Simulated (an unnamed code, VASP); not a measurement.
# H4C3 (C wire along [100], 9 atoms a period, H-terminated): VASP beside the unnamed code, part 2 of 2

Aim: how closely do two programs agree when they are given the same cell, functional and k mesh? The cell is taken from a series of runs on this material, whose earlier steps may have relaxed, scaled, displaced or heated it; both programs get it as it stands.

VASP 6.6.1 and the unnamed code.

So far: The structure; the unnamed code: single point, PBE; VASP: single point, PBE; Differences.

## Step 5: VASP: single point, r2SCAN

Level of this step: r2SCAN; plane waves and PAW (C, H) (VASP).

With cell and atoms fixed, the geometry can't cause a difference; cores, projectors, grids and the points listed under the comparison can.

INCAR

```
SYSTEM = H4C3
PREC = Accurate
ENCUT = 580
EDIFF = 1E-06
NELM = 120
ISMEAR = -1
SIGMA = 0.05
LREAL = .FALSE.
ALGO = Normal
METAGGA = R2SCAN
LASPH = .TRUE.
NBANDS = 45
LORBIT = 11
LWAVE = .FALSE.
LCHARG = .FALSE.
ISIF = 2
GGA_COMPAT = .FALSE.
EFERMI = MIDGAP
LMIXTAU = .TRUE.
KPAR = 4
```

POSCAR

```
H4C3
1.0
   11.6630000000      0.0000000000      0.0000000000
    0.0000000000     11.6630000000      0.0000000000
    0.0000000000      0.0000000000      3.7403258565
C H
9 12
Direct
    0.5000113440      0.5000113440      0.0000000000
    0.4248441555      0.4248441555      0.2560735600
    0.5751785325      0.5751785325      0.2560735600
    0.3495301395      0.5000113440      0.5000000000
    0.5000113440      0.3495301395      0.5000000000
    0.5000113440      0.6504925485      0.5000000000
    0.6504925485      0.5000113440      0.5000000000
    0.4248441555      0.5751785325      0.7439264400
    0.5751785325      0.4248441555      0.7439264400
    0.3685653135      0.3685653135      0.0991663920
    0.6314573745      0.6314573745      0.0991663920
    0.2925336725      0.5553449395      0.3413841930
    0.4446777485      0.7074890155      0.3413841930
    0.5553449395      0.2925336725      0.3413841930
    0.7074890155      0.4446777485      0.3413841930
    0.2925336725      0.4446777485      0.6586158070
    0.4446777485      0.2925336725      0.6586158070
    0.5553449395      0.7074890155      0.6586158070
    0.7074890155      0.5553449395      0.6586158070
    0.3685653135      0.6314573745      0.9008336080
    0.6314573745      0.3685653135      0.9008336080
```

KPOINTS

```
Automatic mesh
0
Gamma
1 1 17
0 0 0
```

The projector-augmented-wave data sets are C and H (PBE family, release 64).

The run is started by

```sh
mpirun -np 4 vasp_std
```

Numbers of over 12 decimals in the logs are rounded to 6 here.

The log of the run:

```text
[banner, memory and clock lines left out]
running    4 mpi-ranks, on    1 nodes
[...]
[... a notice as in an earlier step ...]

|                                                                             |
|               ----> ADVICE to this user running VASP <----                  |
|                                                                             |
|     You enforced a specific xc type in the INCAR file but a different       |
|     [... a line on the potential file left out ...]
|     I HOPE YOU KNOW WHAT YOU ARE DOING!                                     |
|                                                                             |

 LDA part: xc-table for (None), standard interpolation
 POSCAR, INCAR and KPOINTS ok, starting setup
[...]
entering main loop
       N       E                     dE             d eps       ncg     rms          rms(c)
DAV:   1     0.325068187614E+03    0.32507E+03   -0.18074E+04   810   0.876E+02
DAV:   2    -0.931644711457E+02   -0.41823E+03   -0.38869E+03  1192   0.199E+02
DAV:   3    -0.151368192732E+03   -0.58204E+02   -0.57757E+02  1108   0.776E+01
DAV:   4    -0.153039805748E+03   -0.16716E+01   -0.16672E+01  1124   0.163E+01
[...]
DAV:  30    -0.133082370272E+03   -0.97749E-05   -0.44896E-06   845   0.144E-02    0.296E-04
DAV:  31    -0.133082372668E+03   -0.23959E-05   -0.12756E-06   701   0.937E-03    0.717E-05
DAV:  32    -0.133082372868E+03   -0.20058E-06   -0.48387E-07   609   0.526E-03
   1 F= -.13308237E+03 E0= -.13308237E+03  d E =-.574343E-22
```

Parts of OUTCAR (step 5):

```text
  Total       -1.8796532     -1.8796532     -2.1870027      0.0000000      0.0000000      0.0000000
  in kB       -5.9191360     -5.9191360     -6.8869974      0.0000000      0.0000000      0.0000000
  external PRESSURE =      -6.2417565 kB  Pullay stress =       0.0000000 kB

 POSITION                                       TOTAL-FORCE (eV/Angst)
 -----------------------------------------------------------------------------------
      5.83163      5.83163      0.00000         0.000000     -0.000000      0.000000
      4.95496      4.95496      0.95780        -0.059531     -0.059531     -0.074846
      6.70831      6.70831      0.95780         0.059531      0.059531     -0.074846
      4.07657      5.83163      1.87016        -0.098264     -0.000000      0.000000
      5.83163      4.07657      1.87016        -0.000000     -0.098264      0.000000
      5.83163      7.58669      1.87016         0.000000      0.098264      0.000000
      7.58669      5.83163      1.87016         0.098264      0.000000      0.000000
      4.95496      6.70831      2.78253        -0.059531      0.059531      0.074846
      6.70831      4.95496      2.78253         0.059531     -0.059531      0.074846
      4.29858      4.29858      0.37091         0.110084      0.110084      0.098396
      7.36469      7.36469      0.37091        -0.110084     -0.110084      0.098396
      3.41182      6.47699      1.27689         0.123324     -0.096442      0.085923
      5.18628      8.25144      1.27689         0.096442     -0.123324      0.085923
      6.47699      3.41182      1.27689        -0.096442      0.123324      0.085923
[...]
-----------------------------------------------------------------------------------
    total drift:                               -0.000000     -0.000000      0.000000

  FREE ENERGIE OF THE ION-ELECTRON SYSTEM (eV)
  ---------------------------------------------------
  free  energy   TOTEN  =      -133.0823728681 eV

  energy  without entropy=     -133.0823728681  energy(sigma->0) =     -133.08237287

[... 3 further parts left out ...]
[key lines of the parts left out:]
E-fermi :  -1.5878
```

## Step 6: unnamed code: single point, r2SCAN

The same cell, functional, mesh and smearing now go to the unnamed code, which takes its cutoff from its data sets.

The cell is taken from a series of runs on this material, whose earlier steps may have relaxed, scaled, displaced or heated it; both programs get it as it stands.

input.yaml

```yaml
crystal:
  lattice:
    - [11.663, 0.0, 0.0]
    - [0.0, 11.663, 0.0]
    - [0.0, 0.0, 3.7403258565]
  atoms:
    - { symbol: C, position: [0.500011344, 0.500011344, 0.0] }
    - { symbol: H, position: [0.368565313, 0.368565313, 0.099166392] }
    - { symbol: H, position: [0.631457374, 0.631457374, 0.099166392] }
    - { symbol: C, position: [0.424844155, 0.424844155, 0.25607356] }
    - { symbol: C, position: [0.575178532, 0.575178532, 0.25607356] }
    - { symbol: H, position: [0.292533672, 0.555344939, 0.341384193] }
    - { symbol: H, position: [0.444677748, 0.707489015, 0.341384193] }
    - { symbol: H, position: [0.555344939, 0.292533672, 0.341384193] }
    - { symbol: H, position: [0.707489015, 0.444677748, 0.341384193] }
    - { symbol: C, position: [0.349530139, 0.500011344, 0.5] }
    - { symbol: C, position: [0.500011344, 0.349530139, 0.5] }
    - { symbol: C, position: [0.500011344, 0.650492548, 0.5] }
    - { symbol: C, position: [0.650492548, 0.500011344, 0.5] }
    - { symbol: H, position: [0.292533672, 0.444677748, 0.658615807] }
    - { symbol: H, position: [0.444677748, 0.292533672, 0.658615807] }
    - { symbol: H, position: [0.555344939, 0.707489015, 0.658615807] }
    - { symbol: H, position: [0.707489015, 0.555344939, 0.658615807] }
    - { symbol: C, position: [0.424844155, 0.575178532, 0.74392644] }
    - { symbol: C, position: [0.575178532, 0.424844155, 0.74392644] }
    - { symbol: H, position: [0.368565313, 0.631457374, 0.900833608] }
    - { symbol: H, position: [0.631457374, 0.368565313, 0.900833608] }
kpoints:
  mp_grid: { grid: [1, 1, 17] }
  band_path: { path: ["Γ", Z], npoints: 90 }
scf:
  occupations: { method: fermi_dirac, width: 0.05 }
hamiltonian:
  xc: r2scan
  pseudopotentials: { kind: paw, paw: { folder: soft_1 } }
```

The run is started by

```sh
dft run input.yaml --threads 4 --pin off --max-ram 16384MiB --backend cpu --events-out ev --progress --plain --runs-dir out
```

The log of the run:

```text
[...]
Crystal: 21 atoms, lattice volume = 508.780 Å³
Basis set: ecut = 500 eV, 12957 PW (Γ), exchange–correlation on 360×360×120 points (64 copies of the dense FFT grid, shifted against one another)
Bands: 45, of which v1, the nominal top of the filled ones, is band 24 counted from 1 (23 counted from 0)
Symmetry: 8 space group operations
[...]
k-points: 9 of 17
[...]
--- Band table (eV; the first three rows and the last of 9) ---
  k-point 0: bands = [... 20 lower, -5.9268, -4.7603, -3.6688, -3.6688, 1.3093, 2.4100, 2.4402, 2.4402, ... 17 higher]
  k-point 1: bands = [... 20 lower, -5.9206, -4.7334, -3.7203, -3.7203, 1.3534, 2.4509, 2.4727, 2.4727, ... 17 higher]
  k-point 2: bands = [... 20 lower, -5.9024, -4.6630, -3.8689, -3.8689, 1.4818, 2.5693, 2.5693, 2.5705, ... 17 higher]
  k-point 8: bands = [... 20 lower, -5.5269, -5.3154, -5.3154, -4.7731, 3.5098, 4.0506, 4.2977, 4.3746, ... 17 higher]
[key lines of the parts left out:]
SCF converged after 9 iterations
Free energy (F): -2458.513093 eV
Fermi energy:    -1.164362 eV
```

It took 78 s on 4 threads of Arm Neoverse V1, shared host; peak memory 2.4 GiB.

## Step 7: Differences

What differs besides the data sets and the points named for the pairs above, as far as they apply: VASP keeps PBE cores, the unnamed code makes them for the functional; the cutoff is 500 eV in the unnamed code and 580 eV in VASP. Total energies have different zeros and are not compared.

Both answers:

| quantity | unnamed code | VASP | difference |
| --- | --- | --- | --- |
| gap on the k mesh (eV) | 4.978 | 4.999 | -0.021 |

A gap on the mesh is an upper bound, since the band edges may lie between its points.

## Step 8: What came out

```
difference in gap on the k mesh (single point, PBE)    : -0.0013 eV
difference in gap on the k mesh (single point, r2SCAN) : -0.021 eV
```

The difference in gap on the k mesh is -0.021 eV (single point, r2SCAN), within the 0.08 eV picked in this series as the mark of a large difference. 2 further pairs of this series are not shown here. Such differences can come from data sets, numerical settings and the points named under the comparisons, not from the functional's error against experiment.

[Lines on the potential files, build, host, timing and source positions are cut from VASP's logs without a mark.]

[Logs are printed without paths, hosts, clocks, repeated set-up lines and the standing remarks that a program may print on its own settings, such as how far it seeks lower states.]

[Hosts, paths, dates, database ids (printed as entryN), source tags and the programs' standing remarks are cut or masked in the printed files.]

[VASP runs that did not converge can be left out without a line of their own.]
